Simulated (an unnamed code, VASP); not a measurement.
## Cross-check of LuClF2 between VASP and the unnamed code

Wanted: the spread between two codes on one cell, functional and k mesh. The cell is invented: As first built, before any earlier steps moved the atoms or strained the cell (in the runner's words): Cl for half of the F in the LuF3 structure of space group P-3m1. It may not be a known or stable phase. The two relaxations start from unlike cells of this crystal (the structure described is the unnamed code's start), so only their ends are compared.

Calculated with the unnamed code; plane waves, with VASP 6.6.1 beside it; PBEsol.

## Step 1: Starting point

The structure is trigonal, space group P-3m1 (No. 164). Conventional cell: a = 4.044 Å, b = 4.044 Å, c = 4.458 Å, α = 90.00°, β = 90.00°, γ = 120.00°. Nearest to Lu lie 2 Cl at 2.23 Å and 6 F at 2.39 Å. Nearest to F lie 3 Lu at 2.39 Å. Cl has 2 Lu at 2.23 Å nearest. It derives from LuF3. As first built, before any earlier steps moved the atoms or strained the cell (in the runner's words): Cl for half of the F in the LuF3 structure of space group P-3m1. Farther neighbours and most contacts between anions are not listed.

Structure file:

```xyz
4
Lattice="4.0435 0.0000 0.0000 -2.0218 3.5018 0.0000 0.0000 0.0000 4.4582" Properties=species:S:1:pos:R:3 pbc="T T T"
Lu    0.0000    0.0000    2.2291
F     0.0000    2.3345    2.7194
F     2.0218    1.1673    1.7387
Cl    0.0000    0.0000    0.0000
```

## Step 2: VASP: relaxation of cell and atoms, PBEsol

The relaxed volume is the usual yardstick between codes: in a stiff, nearly cubic crystal its relative difference is about their pressure difference at one cell divided by the bulk modulus.

Lines of VASP's logs that name or quote its potential files are left out.

The input, INCAR:

```
SYSTEM = LuClF2
PREC = Accurate
ENCUT = 600
EDIFF = 1E-07
NELM = 120
ISMEAR = 0
SIGMA = 0.03
LREAL = .FALSE.
ALGO = Normal
GGA = PS
NBANDS = 21
LORBIT = 11
LWAVE = .FALSE.
LCHARG = .FALSE.
ISIF = 3
IBRION = 2
NSW = 80
EDIFFG = -0.005
LASPH = .TRUE.
GGA_COMPAT = .FALSE.
NELMIN = 4
EFERMI = MIDGAP
```

The input, POSCAR:

```
LuClF2
1.0
    3.8294270576      0.0000000000      0.0000000000
   -1.9147135288      3.3163807937      0.0000000000
    0.0000000000      0.0000000000      5.1350421184
Lu F Cl
1 2 1
Direct
    0.0000000000      0.0000000000      0.5000000000
    0.3333333333      0.6666666667      0.5753448643
    0.6666666667      0.3333333333      0.4246551357
    0.0000000000      0.0000000000      0.0000000000
```

The input, KPOINTS:

```
Automatic mesh
0
Gamma
6 6 6
0 0 0
```

The projector-augmented-wave data sets are Lu_3, F and Cl (PBE family, release 64).

On the command line:

```bash
mpirun -np 1 vasp_std
```

Numbers of over 12 decimals in the logs are rounded to 6 here.

The program printed:

```text
[banner, memory and clock lines left out]
running    1 mpi-ranks, on    1 nodes
 distrk:  each k-point on    1 cores,    1 groups
 distr:  one band on    1 cores,    1 groups

 POSCAR found type information on POSCAR LuF Cl
 POSCAR found :  3 types and       4 ions
|                                                                             |
|               ----> ADVICE to this user running VASP <----                  |
|                                                                             |
|     You enforced a specific xc type in the INCAR file but a different       |
|     [... a line on the potential file left out ...]
|     I HOPE YOU KNOW WHAT YOU ARE DOING!                                     |
|                                                                             |

 LDA part: xc-table for (Slater+PW92), standard interpolation
 POSCAR, INCAR and KPOINTS ok, starting setup
 FFT: planning ... GRIDC
 FFT: planning ... GRID_SOFT
 FFT: planning ... GRID
 WAVECAR not read
 entering main loop
       N       E                     dE             d eps       ncg     rms          rms(c)
DAV:   1     0.225048140835E+03    0.22505E+03   -0.15855E+04  2145   0.176E+03
DAV:   2    -0.930748473707E+01   -0.23436E+03   -0.22448E+03  2587   0.585E+02
DAV:   3    -0.258827827286E+02   -0.16575E+02   -0.16479E+02  2308   0.140E+02
DAV:   4    -0.260949539041E+02   -0.21217E+00   -0.21201E+00  2094   0.122E+01
DAV:   5    -0.260983717411E+02   -0.34178E-02   -0.34152E-02  2124   0.142E+00    0.251E+01
DAV:   6    -0.246972497495E+02    0.14011E+01   -0.51712E+00  2328   0.264E+01    0.182E+01
DAV:   7    -0.247010541934E+02   -0.38044E-02   -0.35704E-01  2259   0.604E+00    0.780E+00
DAV:   8    -0.247110131579E+02   -0.99590E-02   -0.42346E-02  2404   0.253E+00    0.455E-01
DAV:   9    -0.247102269465E+02    0.78621E-03   -0.84555E-03  2150   0.828E-01    0.156E-01
DAV:  10    -0.247103941441E+02   -0.16720E-03   -0.14402E-03  2424   0.540E-01    0.867E-02
DAV:  11    -0.247104003105E+02   -0.61663E-05   -0.36996E-04  2217   0.174E-01    0.163E-02
DAV:  12    -0.247104141446E+02   -0.13834E-04   -0.31675E-05  2270   0.663E-02    0.110E-02
DAV:  13    -0.247104147386E+02   -0.59406E-06   -0.51585E-06  2602   0.281E-02    0.370E-03
DAV:  14    -0.247104148914E+02   -0.15281E-06   -0.53541E-07  2246   0.627E-03    0.110E-03
DAV:  15    -0.247104149329E+02   -0.41457E-07   -0.20327E-08  1094   0.255E-03
   1 F= -.24710415E+02 E0= -.24710415E+02  d E =-.247104E+02
 curvature:   0.00 expect dE= 0.000E+00 dE for cont linesearch  0.000E+00
 trial: gam= 0.00000 g(F)=  0.314E-05 g(S)=  0.205E-03 ort = 0.000E+00 (trialstep = 0.100E+01)
 search vector abs. value=  0.208E-03
 bond charge predicted
       N       E                     dE             d eps       ncg     rms          rms(c)
DAV:   1    -0.247114156224E+02   -0.10007E-02   -0.29893E-02  2153   0.192E+00    0.264E-01
DAV:   2    -0.247106345596E+02    0.78106E-03   -0.23262E-03  2210   0.456E-01    0.854E-02
DAV:   3    -0.247105285790E+02    0.10598E-03   -0.12499E-04  2307   0.133E-01    0.403E-02
DAV:   4    -0.247104943888E+02    0.34190E-04   -0.41695E-05  2347   0.118E-01    0.156E-02
DAV:   5    -0.247104933259E+02    0.10629E-05   -0.78158E-06  2258   0.247E-02    0.548E-03
DAV:   6    -0.247104931230E+02    0.20285E-06   -0.81793E-07  2117   0.928E-03    0.169E-03
DAV:   7    -0.247104930654E+02    0.57662E-07   -0.44315E-08  1019   0.397E-03
   2 F= -.24710493E+02 E0= -.24710493E+02  d E =-.781325E-04
 trial-energy change:   -0.000078  1 .order   -0.000086   -0.000208    0.000036
 step:   0.8251(harm=  0.8528)  dis= 0.00023  next Energy=   -24.710496 (dE=-0.813E-04)
 bond charge predicted
       N       E                     dE             d eps       ncg     rms          rms(c)
DAV:   1    -0.247105244652E+02   -0.31342E-04   -0.92395E-04  2168   0.341E-01    0.466E-02
DAV:   2    -0.247105000648E+02    0.24400E-04   -0.72393E-05  2246   0.805E-02    0.150E-02
DAV:   3    -0.247104967885E+02    0.32763E-05   -0.38180E-06  2292   0.232E-02    0.709E-03
DAV:   4    -0.247104959337E+02    0.85476E-06   -0.12780E-06  2362   0.206E-02    0.273E-03
DAV:   5    -0.247104960490E+02   -0.11530E-06   -0.20472E-07  1280   0.433E-03    0.978E-04
DAV:   6    -0.247104960950E+02   -0.45985E-07   -0.25974E-08   834   0.225E-03
   3 F= -.24710496E+02 E0= -.24710496E+02  d E =-.811621E-04
 curvature:  -0.41 expect dE=-0.270E-05 dE for cont linesearch -0.649E-07
 trial: gam= 0.00401 g(F)=  0.184E-05 g(S)=  0.472E-05 ort = 0.573E-05 (trialstep = 0.965E+00)
 search vector abs. value=  0.661E-05
 reached required accuracy - stopping structural energy minimisation
```

Parts of OUTCAR (step 2):

```text
ion  position               nearest neighbor table
   1  0.000  0.000  0.500-   2 2.24   3 2.24   3 2.24   2 2.24   3 2.24   2 2.24   4 2.57   4 2.57

  LATTYP: Found a hexagonal cell.
 ALAT       =     3.8294270576
 C/A-ratio  =     1.3409426635

 Subroutine GETGRP returns: Found 12 space group operations
 (whereof 12 operations were pure point group operations)

The static configuration has the point symmetry D_3d.

 Found     34 irreducible k-points:

   k-points           NKPTS =     34   k-points in BZ     NKDIM =     34   number of bands    NBANDS=     21

   dimension x,y,z NGX =    32 NGY =   32 NGZ =   42
   dimension x,y,z NGXF=    64 NGYF=   64 NGZF=   84

   ENCUT  =  600.0 eV  44.10 Ry    6.64 a.u.   7.65  7.65 10.26*2*pi/ulx,y,z

   NELECT =      30.0000    total number of electrons

 k-points in reciprocal lattice and weights: Automatic mesh
   0.00000000  0.00000000  0.00000000       0.005
   0.16666667  0.00000000  0.00000000       0.028
   0.33333333 -0.00000000  0.00000000       0.028
   0.50000000  0.00000000  0.00000000       0.014
   0.16666667  0.16666667  0.00000000       0.028
   0.33333333  0.16666667  0.00000000       0.056
   0.33333333  0.33333333  0.00000000       0.009
   0.00000000  0.00000000  0.16666667       0.009
   0.16666667  0.00000000  0.16666667       0.028
[...]
0.33333333  0.16666667  0.50000000       0.056
   0.33333333  0.33333333  0.50000000       0.009

 average (electrostatic) potential at core
       1 -32.8017       2 -77.8736       3 -77.8736       4 -92.9216

 E-fermi :   3.0861

 k-point     1 :       0.0000    0.0000    0.0000
  band No.  band energies     occupation
    ...
     11      -2.1770      2.00000
     12      -2.1770      2.00000
     13      -0.7834      2.00000
     14       0.3917      2.00000
     15       0.3917      2.00000
     16       6.0971      0.00000
     17       6.1763      0.00000
     18       6.1763      0.00000
     19       7.2800      0.00000
     20      10.7195      0.00000
    ...

 k-point     2 :       0.1667    0.0000    0.0000
  band No.  band energies     occupation
    ...
     11      -2.3025      2.00000
     12      -2.2246      2.00000
     13      -0.8320      2.00000
     14      -0.0407      2.00000
     15       0.3118      2.00000
     16       6.1258      0.00000
     17       6.1514      0.00000
     18       6.4718      0.00000
     19       7.7808      0.00000
     20      10.0392      0.00000
    ...

 k-point     3 :       0.3333   -0.0000    0.0000
  band No.  band energies     occupation
    ...
     11      -2.6420      2.00000
     12      -2.4132      2.00000
     13      -0.9139      2.00000
     14      -0.6546      2.00000
     15       0.1599      2.00000
     16       5.9136      0.00000
     17       6.0960      0.00000
     18       6.7723      0.00000
     19       8.3067      0.00000
     20       9.5689      0.00000
    ...

  Total       -0.0138043     -0.0138043      0.0032098      0.0000000      0.0000000      0.0000000
  in kB       -0.3386696     -0.3386695      0.0787478      0.0000000      0.0000000      0.0000000
  external PRESSURE =      -0.1995304 kB  Pullay stress =       0.0000000 kB

  energy-cutoff  :      600.00
  volume of cell :       65.31
      direct lattice vectors                 reciprocal lattice vectors
     3.829622817  0.000000000 -0.000000000     0.261122321  0.150759057 -0.000000000
    -1.914811409  3.316550326  0.000000000     0.000000000  0.301518114  0.000000000
     0.000000000  0.000000000  5.141686767     0.000000000 -0.000000000  0.194488705

 POSITION                                       TOTAL-FORCE (eV/Angst)
 -----------------------------------------------------------------------------------
      0.00000      0.00000      2.57084         0.000000      0.000000      0.000000
     -0.00000      2.21103      2.95847         0.000000     -0.000000      0.004366
      1.91481      1.10552      2.18322        -0.000000      0.000000     -0.004366
      0.00000      0.00000      0.00000         0.000000      0.000000      0.000000
 -----------------------------------------------------------------------------------
    total drift:                                0.000000     -0.000000      0.000000

  FREE ENERGIE OF THE ION-ELECTRON SYSTEM (eV)
  ---------------------------------------------------
  free  energy   TOTEN  =       -24.7104960950 eV

  energy  without entropy=      -24.7104960950  energy(sigma->0) =      -24.71049609

 reached required accuracy - stopping structural energy minimisation

 total charge
# of ion       s       p       d       tot
------------------------------------------
    1        0.326   6.690   0.961   7.977
    2        1.731   4.393   0.000   6.124
    3        1.731   4.393   0.000   6.124
    4        1.579   3.577   0.000   5.157
--------------------------------------------------
tot          5.367  19.054   0.961  25.381

[... 3 further parts left out ...]
```

The data set Lu_3 holds the 4f electrons frozen in the core, so no f bands or f moments appear. The run keeps the 12 symmetry operations of its start, so it cannot find a distortion of lower symmetry.

(Continued in part 2 of 2.)

[Lines on the potential files, build, host, timing and source positions are cut from VASP's logs without a mark.]

[Logs are printed without paths, hosts, clocks, repeated set-up lines and the standing remarks that a program may print on its own settings, such as how far it seeks lower states.]

[Hosts, paths, dates, database ids (printed as entryN), source tags and the programs' standing remarks are cut or masked in the printed files.]

[VASP runs that did not converge can be left out without a line of their own.]
